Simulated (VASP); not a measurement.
Calculation: PBE GGA, VASP's PBE PAW potentials (set 64) (plane waves; VASP).

VASP input:

KPOINTS:
```
Automatic mesh
0
gamma
1 1 1
0 0 0
```

POSCAR:
```
B31N31O
7.2488850
  0.9999999760   0.0000000000   0.0000000000
  0.0000000000   0.9999999760   0.0000000000
  0.0000000000   0.0000000000   0.9999999760
B N O
31 31 1
Direct
  0.4998673993   0.0006857304   0.0003642503
  0.7490899175   0.2501244485   0.0009905772
  0.7478585635   0.0024606656   0.2513284369
  0.0007270010   0.9998467254   0.9993732960
  0.2514104394   0.2487592175   0.0005979298
  0.5024957847   0.4964213002   0.0026758823
  0.7503160754   0.7493748810   0.9997353982
  0.2513147248   0.0006916657   0.2488601186
  0.7523615520   0.5018142955   0.2504582154
  0.5023118445   0.0027841579   0.4966557070
  0.7525425677   0.2510193266   0.5016794251
  0.7507502492   0.9998834981   0.7489904821
  0.9998927170   0.5000187517   0.9997189846
  0.2507730065   0.7502089128   0.9999099740
  0.0005065256   0.2499957800   0.2495978052
  0.2532453078   0.4966482270   0.2516818001
  0.5004209621   0.7502033202   0.2495640858
  0.9999629033   0.9999734384   0.4999443804
  0.2519480586   0.2503388976   0.4980377396
  0.5012183915   0.5018559681   0.5014646185
  0.7504835425   0.7509197274   0.4997120837
  0.2504005658   0.0000200496   0.7497860478
  0.5004345331   0.2501036169   0.7496148458
  0.7505995243   0.5001872043   0.7505032095
  0.0004895512   0.7499684561   0.2511498392
  0.0012631987   0.5002198187   0.4999753983
  0.2506345622   0.7495523095   0.4994895304
  0.0004853971   0.2502540135   0.7495622991
  0.2505948866   0.5000763145   0.7490870766
  0.5019220647   0.7499953488   0.7495741292
  0.0006259770   0.7499731149   0.7497381187
  0.6363221955   0.1127743920   0.1109208240
  0.8737977068   0.3748985506   0.1262139828
  0.8738134612   0.1270344602   0.3744253084
  0.1246700942   0.1250082527   0.1242730683
  0.3624208156   0.3854281113   0.1118314650
  0.6251127484   0.6232775447   0.1264001647
  0.8755926962   0.8742254235   0.1228566346
  0.3619516738   0.1132568410   0.3849941431
  0.8759326072   0.6261478950   0.3746016506
  0.6252892516   0.1271066385   0.6228242266
  0.8759716187   0.3759019134   0.6252242272
  0.8764522769   0.1241110104   0.8727142802
  0.1237942939   0.6262294166   0.1226709326
  0.3753255275   0.8748647797   0.1244320509
  0.1254289005   0.3750650622   0.3743611145
  0.3771330230   0.6234534300   0.3742827074
  0.6251171975   0.8758365846   0.3741285123
  0.1236642406   0.1242439572   0.6254855412
  0.3770770084   0.3749684866   0.6228338990
  0.6253505964   0.6261239168   0.6250911548
  0.8748928876   0.8751176145   0.6240145589
  0.3751477494   0.1250851405   0.8739449784
  0.6251574429   0.3749493213   0.8747342847
  0.8748051056   0.6250460172   0.8742691526
  0.1233539463   0.8733120948   0.3748894046
  0.1250723651   0.6251512289   0.6240425458
  0.3737068821   0.8745136699   0.6245827502
  0.1232367574   0.3763029700   0.8724579166
  0.3734844961   0.6261517558   0.8730374507
  0.6257422152   0.8732728581   0.8724515551
  0.1249480178   0.8749187887   0.8740634557
  0.6364744061   0.3862576906   0.3855793735
```

INCAR:
```
# general
SYSTEM     = B31N31O
PREC       = Normal
ENCUT      = 400
LREAL      = Auto
LASPH      = T
ISYM       = 0
NELECT     = 253.0

# electronic loop
EDIFF      = 1E-6
NELM       = 100
NELMIN     = 4
ALGO       = Fast

# smearing
ISMEAR     = 0
SIGMA      = 0.05

# functional
GGA        = PE

# spin
ISPIN      = 2
MAGMOM     = 63*0.0159
NUPDOWN    = 1

# output
LWAVE      = T
LCHARG     = F
LORBIT     = 11

# other
LHYPERFINE = T
```

POTCAR, in this order: B N O (PBE.64 set). Program: vasp_gam. Read from the step before: WAVECAR.

The run wrote:

**OUTCAR**
```
 ion  position               nearest neighbor table
   1  0.500  0.001  0.000-  32 1.51  45 1.57  53 1.57  61 1.60
   2  0.749  0.250  0.001-  32 1.51  33 1.57  54 1.57  43 1.60
   3  0.748  0.002  0.251-  32 1.53  48 1.56  34 1.56  38 1.61
   4  0.001  1.000  0.999-  35 1.57  38 1.57  62 1.57  43 1.57
   5  0.251  0.249  0.001-  36 1.51  53 1.57  35 1.57  59 1.61
   6  0.502  0.496  0.003-  36 1.52  54 1.56  37 1.56  60 1.63
   7  0.750  0.749  1.000-  38 1.56  55 1.57  61 1.57  37 1.58
   8  0.251  0.001  0.249-  39 1.51  45 1.57  35 1.57  56 1.60
   9  0.752  0.502  0.250-  63 1.54  40 1.56  33 1.56  37 1.56
  10  0.502  0.003  0.497-  39 1.53  48 1.56  41 1.56  58 1.61
  11  0.753  0.251  0.502-  63 1.54  42 1.56  41 1.56  34 1.56
  12  0.751  1.000  0.749-  43 1.56  52 1.56  61 1.57  41 1.59
  13  1.000  0.500  1.000-  44 1.56  59 1.57  55 1.57  33 1.58
  14  0.251  0.750  1.000-  60 1.56  45 1.56  44 1.56  62 1.58
  15  0.001  0.250  0.250-  35 1.57  34 1.57  46 1.57  33 1.57
  16  0.253  0.497  0.252-  36 1.52  46 1.56  47 1.56  44 1.62
  17  0.500  0.750  0.250-  47 1.57  37 1.57  45 1.57  48 1.57
  18  1.000  1.000  0.500-  49 1.56  52 1.57  56 1.57  34 1.59
  19  0.252  0.250  0.498-  39 1.51  50 1.57  46 1.57  49 1.60
  20  0.501  0.502  0.501-  63 1.54  51 1.56  50 1.56  47 1.56
  21  0.750  0.751  0.500-  52 1.56  51 1.57  40 1.57  48 1.57
  22  0.250  0.000  0.750-  53 1.57  58 1.57  62 1.57  49 1.57
  23  0.500  0.250  0.750-  53 1.57  41 1.57  54 1.57  50 1.57
  24  0.751  0.500  0.751-  55 1.56  54 1.57  42 1.57  51 1.58
  25  0.000  0.750  0.251-  56 1.55  40 1.56  44 1.57  38 1.58
  26  0.001  0.500  0.500-  57 1.56  42 1.57  46 1.57  40 1.58
  27  0.251  0.750  0.499-  58 1.56  57 1.57  56 1.57  47 1.58
  28  0.000  0.250  0.750-  59 1.56  49 1.56  43 1.56  42 1.57
  29  0.251  0.500  0.749-  60 1.56  59 1.57  57 1.57  50 1.58
  30  0.502  0.750  0.750-  61 1.55  51 1.56  60 1.57  58 1.58
  31  0.001  0.750  0.750-  62 1.56  57 1.57  55 1.57  52 1.58
  32  0.636  0.113  0.111-   1 1.51   2 1.51   3 1.53
  33  0.874  0.375  0.126-   9 1.56   2 1.57  15 1.57  13 1.58
  34  0.874  0.127  0.374-  11 1.56   3 1.56  15 1.57  18 1.59
  35  0.125  0.125  0.124-   4 1.57   5 1.57  15 1.57   8 1.57
  36  0.362  0.385  0.112-   5 1.51  16 1.52   6 1.52
  37  0.625  0.623  0.126-   9 1.56   6 1.56  17 1.57   7 1.58
  38  0.876  0.874  0.123-   7 1.56   4 1.57  25 1.58   3 1.61
  39  0.362  0.113  0.385-   8 1.51  19 1.51  10 1.53
  40  0.876  0.626  0.375-  25 1.56   9 1.56  21 1.57  26 1.58
  41  0.625  0.127  0.623-  11 1.56  10 1.56  23 1.57  12 1.59
  42  0.876  0.376  0.625-  11 1.56  28 1.57  26 1.57  24 1.57
  43  0.876  0.124  0.873-  28 1.56  12 1.56   4 1.57   2 1.60
  44  0.124  0.626  0.123-  13 1.56  14 1.56  25 1.57  16 1.62
  45  0.375  0.875  0.124-  14 1.56   8 1.57   1 1.57  17 1.57
  46  0.125  0.375  0.374-  16 1.56  15 1.57  19 1.57  26 1.57
  47  0.377  0.623  0.374-  20 1.56  16 1.56  17 1.57  27 1.58
  48  0.625  0.876  0.374-   3 1.56  10 1.56  17 1.57  21 1.57
  49  0.124  0.124  0.625-  28 1.56  18 1.56  22 1.57  19 1.60
  50  0.377  0.375  0.623-  20 1.56  19 1.57  23 1.57  29 1.58
  51  0.625  0.626  0.625-  30 1.56  20 1.56  21 1.57  24 1.58
  52  0.875  0.875  0.624-  21 1.56  12 1.56  18 1.57  31 1.58
  53  0.375  0.125  0.874-  22 1.57   5 1.57  23 1.57   1 1.57
  54  0.625  0.375  0.875-   6 1.56  23 1.57  24 1.57   2 1.57
  55  0.875  0.625  0.874-  24 1.56   7 1.57  31 1.57  13 1.57
  56  0.123  0.873  0.375-  25 1.55  18 1.57  27 1.57   8 1.60
  57  0.125  0.625  0.624-  26 1.56  27 1.57  31 1.57  29 1.57
  58  0.374  0.875  0.625-  27 1.56  22 1.57  30 1.58  10 1.61
  59  0.123  0.376  0.872-  28 1.56  13 1.57  29 1.57   5 1.61
  60  0.373  0.626  0.873-  29 1.56  14 1.56  30 1.57   6 1.63
  61  0.626  0.873  0.872-  30 1.55  12 1.57   7 1.57   1 1.60
  62  0.125  0.875  0.874-  31 1.56   4 1.57  22 1.57  14 1.58
  63  0.636  0.386  0.386-   9 1.54  20 1.54  11 1.54
 Subroutine IBZKPT returns following result:
 Found      1 irreducible k-points:

 Following reciprocal coordinates:
            Coordinates               Weight
  0.000000  0.000000  0.000000      1.000000
   k-points           NKPTS =      1   k-points in BZ     NKDIM =      1   number of bands    NBANDS=    160
   number of dos      NEDOS =    301   number of ions     NIONS =     63
   total plane-waves  NPLWV =  46656
   dimension x,y,z NGX =    36 NGY =   36 NGZ =   36
   dimension x,y,z NGXF=    72 NGYF=   72 NGZF=   72
...
```

**OSZICAR**
```
       N       E                     dE             d eps       ncg     rms          rms(c)
DAV:   1    -0.549601569502E+03   -0.54960E+03   -0.11845E-04   888   0.232E-02    0.228E-02
RMM:   2    -0.549601566555E+03    0.29473E-05   -0.58474E-05   691   0.129E-02    0.228E-02
RMM:   3    -0.549601558044E+03    0.85109E-05   -0.10921E-05   649   0.736E-03    0.264E-03
RMM:   4    -0.549601558187E+03   -0.14257E-06   -0.17512E-06   511   0.281E-03
   1 F= -.54960156E+03 E0= -.54960155E+03  d E =-.662047E-05  mag=     1.0000
```

OUTCAR:
```
------------------------ aborting loop because EDIFF is reached ----------------------------------------
  FORCE on cell =-STRESS in cart. coord.  units (eV):
  Direction    XX          YY          ZZ          XY          YZ          ZX
  --------------------------------------------------------------------------------------
  Total      -20.4543916    -24.3270226    -20.6065635      4.1799865      4.3477575      1.5740656
  in kB      -86.0366616   -102.3259872    -86.6767375     17.5821454     18.2878350      6.6209424
  external PRESSURE =     -91.6797954 kB  Pullay stress =       0.0000000 kB
  volume of cell :      380.90
      direct lattice vectors                 reciprocal lattice vectors
     7.248884826  0.000000000  0.000000000     0.137952254  0.000000000  0.000000000
     0.000000000  7.248884826  0.000000000     0.000000000  0.137952254  0.000000000
     0.000000000  0.000000000  7.248884826     0.000000000  0.000000000  0.137952254
 POSITION                                       TOTAL-FORCE (eV/Angst)
 -----------------------------------------------------------------------------------
      3.62348      0.00497      0.00264        -0.018333     -0.011435     -0.004430
      5.43007      1.81312      0.00718        -0.001180      0.005494      0.001780
      5.42114      0.01784      1.82185         0.001071      0.008984      0.003609
      0.00527      7.24777      7.24434        -0.003601      0.007953      0.007710
      1.82245      1.80323      0.00433        -0.009194     -0.011654      0.005068
      3.64253      3.59850      0.01940         0.010820      0.000638      0.000559
      5.43895      5.43213      7.24697         0.001686      0.008693      0.006319
      1.82175      0.00501      1.80396        -0.015299      0.005834     -0.003509
      5.45378      3.63759      1.81554         0.009622     -0.005436     -0.008207
      3.64120      0.02018      3.60020        -0.001255     -0.004182      0.006028
      5.45509      1.81961      3.63662         0.002212     -0.013043     -0.000525
      5.44210      7.24804      5.42935         0.008697      0.004489      0.002348
      7.24811      3.62458      7.24685        -0.000525      0.003580      0.003703
      1.81782      5.43818      7.24823        -0.003359      0.017320      0.000163
      0.00367      1.81219      1.80931         0.008532      0.003719     -0.002069
      1.83575      3.60015      1.82441         0.012391     -0.013097      0.003960
      3.62749      5.43814      1.80906         0.002029      0.010795     -0.006124
      7.24862      7.24869      3.62404        -0.005707     -0.004591     -0.006244
      1.82634      1.81468      3.61022        -0.010691     -0.007267     -0.001879
      3.63327      3.63790      3.63506        -0.000011     -0.007317      0.003016
      5.44017      5.44333      3.62236         0.013292      0.008290      0.000330
      1.81512      0.00015      5.43511        -0.016714      0.001237      0.005127
      3.62759      1.81297      5.43387         0.005418     -0.012528      0.008457
      5.44101      3.62580      5.44031         0.014745      0.000232      0.004009
      0.00355      5.43643      1.82056        -0.003925      0.011722      0.000330
      0.00916      3.62604      3.62426         0.000628     -0.000463     -0.012978
      1.81682      5.43342      3.62074        -0.006406      0.006006     -0.006083
      0.00352      1.81406      5.43349        -0.002490     -0.008563      0.006193
      1.81653      3.62500      5.43005        -0.009443     -0.008473      0.002038
      3.63838      5.43663      5.43358         0.005201      0.011808      0.004118
      0.00454      5.43647      5.43477         0.000530      0.017628      0.008882
      4.61263      0.81749      0.80405        -0.010695      0.023451      0.004997
      6.33406      2.71760      0.91491        -0.014016      0.004933      0.012742
      6.33417      0.92086      2.71417        -0.017517      0.008404     -0.003984
      0.90372      0.90617      0.90084         0.011056      0.005234     -0.007075
      2.62715      2.79392      0.81065         0.006121      0.004942     -0.008264
      4.53137      4.51807      0.91626         0.000737      0.007493     -0.005336
      6.34707      6.33716      0.89057        -0.012906      0.010373     -0.005687
      2.62375      0.82099      2.79078        -0.001993     -0.017385      0.007751
      6.34953      4.53887      2.71544        -0.007725     -0.015226      0.004841
      4.53265      0.92138      4.51478        -0.007601      0.002863      0.000702
      6.34982      2.72487      4.53218        -0.001246      0.014498     -0.005206
      6.35330      0.89967      6.32621        -0.016743      0.007396      0.004170
      0.89737      4.53946      0.88923         0.010896     -0.014211      0.001179
      2.72069      6.34179      0.90199         0.005937     -0.012084     -0.000628
      0.90922      2.71880      2.71370         0.008155     -0.001586      0.003082
      2.73379      4.51934      2.71313         0.009767     -0.011671      0.003696
      4.53140      6.34884      2.71201        -0.018402     -0.012960      0.005586
      0.89643      0.90063      4.53407         0.013917      0.003030     -0.002367
      2.73339      2.71810      4.51485         0.008595      0.009404      0.008378
      4.53309      4.53870      4.53121         0.000354     -0.008319     -0.005130
      6.34200      6.34363      4.52341        -0.003223     -0.017514      0.004381
      2.71940      0.90673      6.33513         0.004750      0.008902     -0.014978
      4.53169      2.71796      6.34085        -0.002329     -0.000090     -0.002001
      6.34136      4.53089      6.33748        -0.002042      0.009512     -0.006717
      0.89418      6.33054      2.71753         0.008950      0.003168     -0.006917
      0.90664      4.53165      4.52361         0.010302     -0.001937     -0.004857
      2.70896      6.33925      4.52753         0.011221     -0.012935     -0.000957
      0.89333      2.72778      6.32435         0.026237      0.002880      0.001861
      2.70735      4.53890      6.32855         0.007939     -0.004899      0.000964
      4.53593      6.33025      6.32430        -0.012812     -0.005808      0.000501
      0.90573      6.34219      6.33599        -0.005054     -0.016756     -0.020832
      4.61373      2.79994      2.79502         0.000631      0.000524      0.004402
 -----------------------------------------------------------------------------------
    total drift:                               -0.054849     -0.027976      0.002134
  FREE ENERGIE OF THE ION-ELECTRON SYSTEM (eV)
  ---------------------------------------------------
  free  energy   TOTEN  =      -549.6015581868 eV

  energy  without entropy=     -549.6015515663  energy(sigma->0) =     -549.60155488

 total charge

# of ion       s       p       d       tot
------------------------------------------
    1        0.676   1.367   0.000   2.043
    2        0.675   1.362   0.000   2.038
    3        0.675   1.355   0.000   2.030
    4        0.672   1.354   0.000   2.026
    5        0.676   1.366   0.000   2.042
    6        0.675   1.354   0.000   2.029
    7        0.670   1.344   0.000   2.014
    8        0.676   1.366   0.000   2.042
    9        0.666   1.322   0.000   1.988
   10        0.674   1.354   0.000   2.028
   11        0.666   1.323   0.000   1.989
   12        0.670   1.344   0.000   2.014
   13        0.670   1.346   0.000   2.016
   14        0.672   1.354   0.000   2.026
   15        0.671   1.352   0.000   2.023
   16        0.675   1.355   0.000   2.030
   17        0.670   1.351   0.000   2.021
   18        0.670   1.344   0.000   2.014
   19        0.675   1.362   0.000   2.038
   20        0.666   1.322   0.000   1.988
   21        0.671   1.350   0.000   2.021
...
```
(Selected blocks of OUTCAR.)

At this cut-off the stress carries a Pulay error, which pulls relaxed volumes low. The cell is charged, with a uniform compensating background.  The supercell is sampled at Γ alone, which is coarse: total energies, pressure and levels can be off, energies of defects by several tenths of an eV.

The cell is a supercell with a defect, built from BN (zinc blende): O_N-vac_B, charge +1.
